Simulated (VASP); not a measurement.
Output of a VASP run:

**OSZICAR**
```
       N       E                     dE             d eps       ncg     rms          rms(c)
DAV:   1     0.106509173299E+03    0.10651E+03   -0.10188E+04   568   0.126E+03
DAV:   2     0.178738064106E+01   -0.10472E+03   -0.10210E+03   710   0.266E+02
DAV:   3    -0.222725347401E+01   -0.40146E+01   -0.40083E+01   626   0.474E+01
DAV:   4    -0.225538712492E+01   -0.28134E-01   -0.28132E-01   686   0.467E+00
DAV:   5    -0.225579482812E+01   -0.40770E-03   -0.40770E-03   674   0.542E-01    0.311E+00
DAV:   6    -0.189893250556E+01    0.35686E+00   -0.73729E-01   626   0.518E+00    0.201E+00
DAV:   7    -0.187575060622E+01    0.23182E-01   -0.13936E-01   602   0.202E+00    0.123E+00
DAV:   8    -0.187439886559E+01    0.13517E-02   -0.20157E-02   608   0.113E+00    0.199E-01
DAV:   9    -0.187398513932E+01    0.41373E-03   -0.17756E-03   680   0.256E-01    0.950E-02
DAV:  10    -0.187413118283E+01   -0.14604E-03   -0.42357E-04   578   0.128E-01    0.248E-02
DAV:  11    -0.187412960099E+01    0.15818E-05   -0.16055E-05   686   0.339E-02    0.817E-03
DAV:  12    -0.187412971116E+01   -0.11017E-06   -0.19947E-06   612   0.113E-02    0.264E-03
DAV:  13    -0.187412985408E+01   -0.14292E-06   -0.42292E-07   590   0.440E-03    0.118E-03
DAV:  14    -0.187412980923E+01    0.44850E-07   -0.72986E-08   352   0.182E-03
   1 F= -.18741298E+01 E0= -.18741298E+01  d E =-.660563E-14
```

**OUTCAR**
```
------------------------ aborting loop because EDIFF is reached ----------------------------------------
  FORCE on cell =-STRESS in cart. coord.  units (eV):
  Direction    XX          YY          ZZ          XY          YZ          ZX
  --------------------------------------------------------------------------------------
  Total       -0.0021701     -0.0021701     -0.0021701      0.0000000     -0.0000000     -0.0000000
  in kB       -0.0624894     -0.0624894     -0.0624894      0.0000000     -0.0000000     -0.0000000
  external PRESSURE =      -0.0624894 kB  Pullay stress =       0.0000000 kB
  volume of cell :       55.64
      direct lattice vectors                 reciprocal lattice vectors
     3.817665675  0.000000000  0.000000000     0.261940171  0.000000000  0.000000000
     0.000000000  3.817665675  0.000000000     0.000000000  0.261940171  0.000000000
     0.000000000  0.000000000  3.817665675     0.000000000  0.000000000  0.261940171
  FREE ENERGIE OF THE ION-ELECTRON SYSTEM (eV)
  ---------------------------------------------------
  free  energy   TOTEN  =        -1.8741298092 eV

  energy  without entropy=       -1.8741298092  energy(sigma->0) =       -1.87412981
```
(Selected blocks of OUTCAR.)

**POSCAR**
```
TlCl
1
    3.8176656749     0.0000000000     0.0000000000
    0.0000000000     3.8176656749     0.0000000000
    0.0000000000     0.0000000000     3.8176656749
Tl Cl
1 1
Direct
  0.0000000000   0.0000000000   0.0000000000
  0.5000000000   0.5000000000   0.5000000000
```

**Question.** Write an INCAR and KPOINTS that could have produced this output.

**Answer.** Several could match; the one computed here: the input of the run itself, rev-vdW-DF2, plane waves, VASP's PBE PAW potentials (set 64).

**INCAR**
```
SYSTEM = TlCl
PREC = Accurate
ENCUT = 520
EDIFF = 1E-7
NELM = 100
ALGO = Normal
LREAL = .FALSE.
LASPH = .TRUE.
ISMEAR = 0
SIGMA = 0.05
GGA = MK
PARAM1 = 0.1234568
PARAM2 = 0.7114
ZAB_VDW = -1.8867
LUSE_VDW = .TRUE.
AGGAC = 0.0
LMAXMIX = 4
LWAVE = .FALSE.
LCHARG = .FALSE.
ISIF = 2
```

**KPOINTS**
```
Automatic mesh
0
Gamma
7 7 7
0 0 0
```

POTCAR, in this order: Tl_d Cl (PBE.64 set). Program: vasp_std.

The compound is TlCl in the CsCl type structure. It was relaxed first.
